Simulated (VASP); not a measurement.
A convergence study with VASP on SnO$_{2}$ (rutile): a few settings are varied, all else stays as given below, so the limit is that of these other settings. The cell's lengths are 1 % over those of the tabulated start and one atom is moved, so it is off equilibrium.

```
CELL_PARAMETERS angstrom
      4.78740     0.00000     0.00000
      0.00000     4.78740     0.00000
      0.00000     0.00000     3.22190
ATOMIC_POSITIONS crystal
  Sn 0.00000 0.00000 0.00000
  Sn 0.50000 0.50000 0.50000
  O  0.30700 0.30700 0.00000
  O  0.80700 0.19300 0.50000
  O  0.19300 0.80700 0.50000
  O  0.70566 0.69300 0.00000
```

Computed with LDA (Ceperley-Alder, Perdew-Zunger), VASP's LDA PAW potentials (set 64) (plane waves; VASP). The last row used: LREAL = Auto, 700 eV cut-off, 4×4×6 Γ-centred mesh, Gaussian smearing of 0.050 eV, potentials Sn_d O.

Unless said otherwise, spin-orbit coupling is left out, though it shifts the bands of the heavy elements here. Gaps are read on the run's mesh, which can miss a band edge.

```tsv
setting	E (eV/atom)	pressure (GPa)	largest force (eV/Å)	gap on the mesh (eV)	plane waves
ENCUT = 400, LREAL = .FALSE., PREC = Normal	-7.0501	-11.54	0.879	0.767	1371
ENCUT = 500, LREAL = .FALSE., PREC = Normal	-7.0361	-6.40	0.891	0.765	1900
ENCUT = 600, LREAL = .FALSE., PREC = Normal	-7.0377	-6.54	0.891	0.765	2482
ENCUT = 700, LREAL = .FALSE., PREC = Normal	-7.0401	-6.58	0.891	0.767	3134
ENCUT = 500, LREAL = .FALSE., PREC = Accurate	-7.0361	-6.41	0.891	0.765	1900
ENCUT = 600, LREAL = .FALSE., PREC = Accurate	-7.0376	-6.55	0.891	0.765	2482
ENCUT = 400, LREAL = Auto, PREC = Normal	[?]	[?]	0.882	0.767	1371
ENCUT = 500, LREAL = Auto, PREC = Normal	-7.0386	-6.36	0.872	0.765	1900
ENCUT = 600, LREAL = Auto, PREC = Normal	-7.0395	-6.65	0.890	0.765	2482
ENCUT = 700, LREAL = Auto, PREC = Normal	[?]	[?]	0.882	0.767	3134
ENCUT = 400, LREAL = Auto, PREC = Accurate	-7.0486	-11.61	0.876	0.767	1371
ENCUT = 500, LREAL = Auto, PREC = Accurate	-7.0365	-6.43	0.893	0.764	1900
ENCUT = 600, LREAL = Auto, PREC = Accurate	-7.0393	-6.56	0.890	0.765	2482
ENCUT = 700, LREAL = Auto, PREC = Accurate	-7.0407	-6.57	0.892	0.767	3134
```

Question: Fill in the missing entries.

Answer: 
- ENCUT = 700, LREAL = Auto, PREC = Normal, E (eV/atom): -7.0402
- ENCUT = 700, LREAL = Auto, PREC = Normal, pressure (GPa): -6.50
- ENCUT = 400, LREAL = Auto, PREC = Normal, E (eV/atom): -7.0499
- ENCUT = 400, LREAL = Auto, PREC = Normal, pressure (GPa): -11.58

Left out are rungs that failed or repeat a setting and relaxations that didn't move; long series are thinned to 24 rows.

The compound is SnO2 in the rutile structure. The cell was not relaxed at this level, it is distorted from the ideal structure.
